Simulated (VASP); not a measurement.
Method: PBE GGA, VASP's PBE PAW potentials (set 64) (plane waves; VASP).

VASP ran on this input.

### INCAR
```
LWAVE=.True.
EDIFFG=-0.03
ENCUT=400
IBRION=2
LASPH=.True.   ! aspherical one-centre terms
PREC=Normal
LMAXMIX=6   ! l cut-off of mixed one-centre charges
ISMEAR=1   ! Methfessel-Paxton
EDIFF=1E-5   ! SCF stop (eV)
NELM=100
SYMPREC=1E-4
ALGO=Normal   ! blocked Davidson
NSW=0   ! most ionic steps
NELMIN=4
LREAL=Auto   ! projection in real space or not
GGA=PE   ! PBE
SYSTEM=Pt, (111) planes slid
SIGMA=0.1
LCHARG=.False.
ISIF=2   ! forces and stress, cell fixed
```

**POSCAR**
```
Pt, (111) planes slid
40.7378340
  0.0680413937   0.0000000000   0.0000000000
 -0.0340206846   0.0589255678   0.0000000000
  0.0170103546   0.0098209198   0.5000000000
Pt
9
Cart
  0.0000000340  -0.0000000196   0.0000500000
  0.0340206844   0.0196418452   0.0556055000
  0.0000000091   0.0392837101   0.1111610000
  0.0000000184   0.0000000071   0.1667165000
  0.0340206687   0.0196418719   0.2222720000
  0.0000000445   0.0392836877   0.2778280000
 -0.0000000143  -0.0000000153   0.3333835000
  0.0340207041   0.0196418496   0.3889390000
  0.0000000288   0.0392837144   0.4444945000
```

**KPOINTS**
```
Automatic mesh
0
G
14 14 2
0 0 0
```

POTCAR, in this order: Pt (PBE.64 set). Program: vasp_std.

### Question
What will the output report for the number of irreducible k-points (NKPTS), largest plane-wave count, number of space-group operations, FFT grid (NGX, NGY, NGZ)?

### Answer

```json
{
  "number of irreducible k-points (NKPTS)": "114",
  "largest_plane_wave_count": "2505",
  "number_of_space_group_operations": "4",
  "FFT grid (NGX, NGY, NGZ)": "14 × 14 × 100"
}
```

The cell is a supercell, built from Pt (fcc). VASP warned that the highest band is occupied, so more bands are needed.
